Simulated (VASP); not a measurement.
Here is the system:

```
WS2
1.0
    1.61263    -2.79316     0.00000
    1.61263     2.79316     0.00000
    0.00000     0.00000    12.64188
W S
2 4
Direct
  0.33333   0.66667   0.25000
  0.66667   0.33333   0.75000
  0.33333   0.66667   0.87606
  0.66667   0.33333   0.37606
  0.66667   0.33333   0.12394
  0.33333   0.66667   0.62394
```

Calculation: optB88-vdW, VASP's PBE PAW potentials (set 64) (plane waves; VASP). Settings: 520 eV cut-off, 8×8×2 Γ-centred mesh, Gaussian smearing of 0.050 eV, potentials W_sv S.

### Question
The ions and cell shape at fixed volume are relaxed. Predict the relaxed structure.

### Answer

```
WS2
1.0
    1.60166    -2.77416     0.00000
    1.60166     2.77416     0.00000
    0.00000     0.00000    12.81565
W S
2 4
Direct
  0.33333   0.66667   0.25000
  0.66667   0.33333   0.75000
  0.33333   0.66667   0.87302
  0.66667   0.33333   0.37302
  0.66667   0.33333   0.12698
  0.33333   0.66667   0.62698
```
Space group P6_3/mmc (194), at a tolerance of 0.03 Å.

### Question
How much energy does the relaxation gain?

### Answer
The energy (σ→0) changes by -5.7 meV/atom, in 5 ionic steps.

The compound is WS2 in the 2H layered structure. This cell is one point of a volume scan, at 1.03 of the reference volume. Symmetry was kept, so distortions that lower it aren't found.
